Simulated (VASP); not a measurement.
The input files of a VASP run:

### POSCAR
```
Mg
1
    1.6371000000    -2.8355410000     0.0000000000
    1.6371000000     2.8355410000     0.0000000000
    0.0000000000     0.0000000000     5.3142000000
Mg
2
Direct
  0.3611665144   0.7121338338   0.2500000000
  0.6666670000   0.3333330000   0.7500000000
```

### INCAR
```
SYSTEM = Mg
PREC = Accurate
ENCUT = 400
EDIFF = 1E-6
NELM = 100
ALGO = Normal
LREAL = .FALSE.
LASPH = .TRUE.
ISMEAR = 1
SIGMA = 0.1
GGA = PE
LWAVE = .FALSE.
LCHARG = .FALSE.
ISIF = 2
IBRION = 2
NSW = 0
EDIFFG = -0.01
```

### KPOINTS
```
Automatic mesh
0
Gamma
10 10 5
0 0 0
```

POTCAR, in this order: Mg (PBE.64 set). Program: vasp_std.

Output

**standard output**
```
 POSCAR found type information on POSCAR Mg
 POSCAR found :  1 types and       2 ions
 Reading from existing POTCAR
 Reading from existing POTCAR
 LDA part: xc-table for (Slater+PW92), standard interpolation
 POSCAR, INCAR and KPOINTS ok, starting setup
 WAVECAR not read
 entering main loop
       N       E                     dE             d eps       ncg     rms          rms(c)
DAV:   1    -0.395955793531E+00   -0.39596E+00   -0.10909E+03  1872   0.381E+02
DAV:   2    -0.296468998121E+01   -0.25687E+01   -0.24008E+01  2436   0.246E+01
DAV:   3    -0.298185956819E+01   -0.17170E-01   -0.16828E-01  2574   0.288E+00
DAV:   4    -0.298191209825E+01   -0.52530E-04   -0.52527E-04  2640   0.136E-01
DAV:   5    -0.298191231311E+01   -0.21485E-06   -0.21493E-06  2622   0.633E-03    0.961E-01
DAV:   6    -0.297618822337E+01    0.57241E-02   -0.82267E-04  2286   0.308E-01    0.617E-01
DAV:   7    -0.296863081853E+01    0.75574E-02   -0.32915E-03  2034   0.541E-01    0.359E-02
DAV:   8    -0.296864542209E+01   -0.14604E-04   -0.16941E-05  2976   0.344E-02    0.817E-03
DAV:   9    -0.296864316495E+01    0.22571E-05   -0.14786E-06  2136   0.850E-03    0.636E-04
DAV:  10    -0.296864284613E+01    0.31882E-06   -0.58507E-09  1404   0.709E-04
   1 F= -.29686428E+01 E0= -.29677587E+01  d E =-.265249E-02
```

### OUTCAR
```
------------------------ aborting loop because EDIFF is reached ----------------------------------------
  FORCE on cell =-STRESS in cart. coord.  units (eV):
  Direction    XX          YY          ZZ          XY          YZ          ZX
  --------------------------------------------------------------------------------------
  Total       -0.8033299     -0.8587637     -0.4075721      0.0711817      0.0000000      0.0000000
  in kB      -26.0870796    -27.8872219    -13.2353657      2.3115335      0.0000000      0.0000000
  external PRESSURE =     -22.4032224 kB  Pullay stress =       0.0000000 kB
  volume of cell :       49.34
      direct lattice vectors                 reciprocal lattice vectors
     1.637100000 -2.835541000  0.000000000     0.305418117 -0.176333194  0.000000000
     1.637100000  2.835541000  0.000000000     0.305418117  0.176333194  0.000000000
     0.000000000  0.000000000  5.314200000     0.000000000  0.000000000  0.188175078
 POSITION                                       TOTAL-FORCE (eV/Angst)
 -----------------------------------------------------------------------------------
      1.75710      0.99518      1.32855        -0.074547     -0.035116      0.000000
      1.63710     -0.94518      3.98565         0.074547      0.035116     -0.000000
 -----------------------------------------------------------------------------------
    total drift:                                0.000000      0.000000     -0.000000
  FREE ENERGIE OF THE ION-ELECTRON SYSTEM (eV)
  ---------------------------------------------------
  free  energy   TOTEN  =        -2.9686428461 eV

  energy  without entropy=       -2.9659903537  energy(sigma->0) =       -2.96775868
```
(Selected blocks of OUTCAR.)

Q: Read input and log: which fault does this run have?
A) NSW = 0, so the ions never move
B) LDA potentials were taken and GGA is not set, so the run is LDA and not PBE
C) selective dynamics freezes every atom
D) LEPSILON was set with a meta-GGA

A: A, NSW = 0, so the ions never move. The run ends without an error. Against the sound run, the energy per atom (σ→0) goes up by 0.003 eV/atom; the pressure rises by 0.03 GPa; the largest force rises by 0.079 eV/Å.

To mend it, set NSW = 40.

The mended run (PBE GGA, plane waves, VASP's PBE PAW potentials (set 64)) converges, and its OSZICAR ends with
```
   6 F= -.29738004E+01 E0= -.29728891E+01  d E =-.515751E-02
```

The compound is Mg in the hcp structure. The cell was not relaxed at this level, atoms are displaced from their ideal sites.
